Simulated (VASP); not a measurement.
Here is the system:

```yaml
crystal:
  lattice:
    - [2.97495, 0.00000, 0.00000]
    - [0.00000, 2.97495, 0.00000]
    - [0.00000, 0.00000, 2.97495]
  atoms:
    - { symbol: Al, position: [0.50000, 0.50000, 0.50000] }
    - { symbol: Ru, position: [0.00000, 0.00000, 0.00000] }
```

The numbers are results of PBEsol GGA, VASP's PBE PAW potentials (set 64) (plane waves; VASP), not measurements. Run with 480 eV cut-off, 16×16×16 Γ-centred mesh, first-order Methfessel-Paxton smearing of 0.10 eV, potentials Al Ru_pv.

Each row applies one change to this cell, which was relaxed at other settings and keeps the small stress of the first row; at a fixed cut-off the stress holds a Pulay part, so it need not integrate to ΔE exactly. Stress is in GPa, positive when the cell is compressed.

| change | ΔE (meV/atom) | σxx | σyy | σzz | largest shear component, with its sign (GPa) | largest force (eV/Å) |
|---|---|---|---|---|---|---|
| none | 0.0 | 0.36 | 0.36 | 0.36 | 0.00 | 0.000 |
| isotropic strain of +0.5 % | 1.5 | -2.86 | -2.86 | -2.86 | 0.00 | 0.000 |
| isotropic strain of -0.5 % | 2.6 | 3.80 | 3.80 | 3.80 | 0.00 | 0.000 |
| isotropic strain of +1.0 % | 6.9 | -5.85 | -5.85 | -5.85 | 0.00 | 0.000 |
| isotropic strain of -1.0 % | 9.5 | 7.50 | 7.50 | 7.50 | 0.00 | 0.000 |
| isotropic strain of +1.5 % | 16.0 | -8.62 | -8.62 | -8.62 | 0.00 | 0.000 |
| isotropic strain of -1.5 % | ? | ? | ? | ? | ? | ? |
| isotropic strain of +2.0 % | 28.6 | -11.21 | -11.21 | -11.21 | 0.00 | 0.000 |
| isotropic strain of -2.0 % | 37.2 | 15.71 | 15.71 | 15.71 | 0.00 | 0.000 |
| isotropic strain of +2.5 % | ? | ? | ? | ? | ? | ? |
| isotropic strain of -2.5 % | 58.4 | 20.25 | 20.25 | 20.25 | 0.00 | 0.000 |
| isotropic strain of +3.0 % | 63.6 | -15.82 | -15.82 | -15.82 | 0.00 | 0.000 |
| isotropic strain of -3.0 % | 84.9 | 25.11 | 25.11 | 25.11 | 0.00 | 0.000 |

Question: What belongs in the gaps?

Answer: 
- isotropic strain of +2.5 %, ΔE (meV/atom): 44.5
- isotropic strain of +2.5 %, σxx: -13.60
- isotropic strain of +2.5 %, σyy: -13.60
- isotropic strain of +2.5 %, σzz: -13.60
- isotropic strain of +2.5 %, largest shear component, with its sign (GPa): 0.00
- isotropic strain of +2.5 %, largest force (eV/Å): 0.000
- isotropic strain of -1.5 %, ΔE (meV/atom): 21.0
- isotropic strain of -1.5 %, σxx: 11.46
- isotropic strain of -1.5 %, σyy: 11.46
- isotropic strain of -1.5 %, σzz: 11.46
- isotropic strain of -1.5 %, largest shear component, with its sign (GPa): 0.00
- isotropic strain of -1.5 %, largest force (eV/Å): 0.000

Failed runs are left out, and for metals the shear rows, which the mesh's noise covers.

The compound is RuAl in the CsCl type structure. The electron count is odd and the run is not spin-polarised, which forces a metal.
